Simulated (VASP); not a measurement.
Output of a VASP run:

**OSZICAR**
```
       N       E                     dE             d eps       ncg     rms          rms(c)
DAV:   1    -0.809316043035E+01   -0.80932E+01   -0.21464E-05   996   0.112E-02    0.422E-03
DAV:   2    -0.809315779800E+01    0.26323E-05   -0.31737E-05   912   0.119E-02    0.254E-03
DAV:   3    -0.809315740967E+01    0.38834E-06   -0.35775E-06   738   0.457E-03    0.562E-04
DAV:   4    -0.809315741319E+01   -0.35288E-08   -0.29382E-07   534   0.154E-03
   1 F= -.80931574E+01 E0= -.80946362E+01  d E =0.443634E-02
```

### OUTCAR
```
------------------------ aborting loop because EDIFF is reached ----------------------------------------
  FORCE on cell =-STRESS in cart. coord.  units (eV):
  Direction    XX          YY          ZZ          XY          YZ          ZX
  --------------------------------------------------------------------------------------
  Total        0.6162787     -0.8329697     -0.0994110      0.0000000      0.0000000      0.1121025
  in kB        1.2617239     -1.7053613     -0.2035269      0.0000000      0.0000000      0.2295105
  external PRESSURE =      -0.2157214 kB  Pullay stress =       0.0000000 kB
  volume of cell :      782.57
      direct lattice vectors                 reciprocal lattice vectors
     4.353658704  0.000000000  0.000000000     0.229691868  0.000000000  0.000000000
     0.000000000  7.109494037  0.000000000     0.000000000  0.140656986  0.000000000
     0.000000000  0.000000000 25.283099563     0.000000000  0.000000000  0.039552113
 POSITION                                       TOTAL-FORCE (eV/Angst)
 -----------------------------------------------------------------------------------
      1.27563      3.55475      8.64215        -0.009996      0.000000      0.024981
      3.13909      0.00000     10.64913        -0.008111     -0.000000     -0.028028
      0.00000      3.55475     12.64155         0.000000     -0.000000      0.000000
      1.21457      0.00000     14.63397         0.008111     -0.000000      0.028028
      3.07803      3.55475     16.64095         0.009996     -0.000000     -0.024981
 -----------------------------------------------------------------------------------
    total drift:                                0.000000      0.000000      0.000000
  FREE ENERGIE OF THE ION-ELECTRON SYSTEM (eV)
  ---------------------------------------------------
  free  energy   TOTEN  =        -8.0931574132 eV

  energy  without entropy=       -8.0975937496  energy(sigma->0) =       -8.09463619

 total charge

# of ion       s       p       d       tot
------------------------------------------
    1        2.080   5.552   0.232   7.864
    2        2.068   5.550   0.270   7.888
    3        2.068   5.544   0.299   7.910
    4        2.068   5.550   0.270   7.888
    5        2.080   5.552   0.232   7.864
--------------------------------------------------
tot         10.365  27.748   1.303  39.416
```
(Selected blocks of OUTCAR.)

POSCAR:
```
Ba(211) slab
1
    4.3536587045     0.0000000000     0.0000000000
    0.0000000000     7.1094940368     0.0000000000
    0.0000000000     0.0000000000    25.2830995634
Ba
5
Direct
  0.2930011272   0.5000000000   0.3418153849
  0.7210242220   0.0000000000   0.4211955419
  0.0000000000   0.5000000000   0.5000000000
  0.2789757780   0.0000000000   0.5788044581
  0.7069988728   0.5000000000   0.6581846151
```

Problem. Reconstruct the remaining input files.

Solution. This is not unique; one that fits is the input of the run itself, PBE GGA, plane waves, VASP's PBE PAW potentials (set 64).

File KPOINTS:
```
Automatic
0
G
 7 4 1
```

### INCAR
```
SYSTEM = Ba(211) slab
PREC = Normal
ENCUT = 400
EDIFF = 1E-6
NELM = 100
ALGO = Normal
LREAL = .FALSE.
LASPH = .TRUE.
ISMEAR = 1
SIGMA = 0.1
GGA = PE
LMAXMIX = 4
LWAVE = .FALSE.
LCHARG = .FALSE.
NELMIN = 4
LDIPOL = .TRUE.
IDIPOL = 3
DIPOL = 0.5 0.5 0.5
LVHAR = .TRUE.
LORBIT = 11
```

POTCAR, in this order: Ba_sv (PBE.64 set). Program: vasp_std. Read from the step before: WAVECAR.

The cell is a thin slab with vacuum, built from Ba (bcc): (211) face.
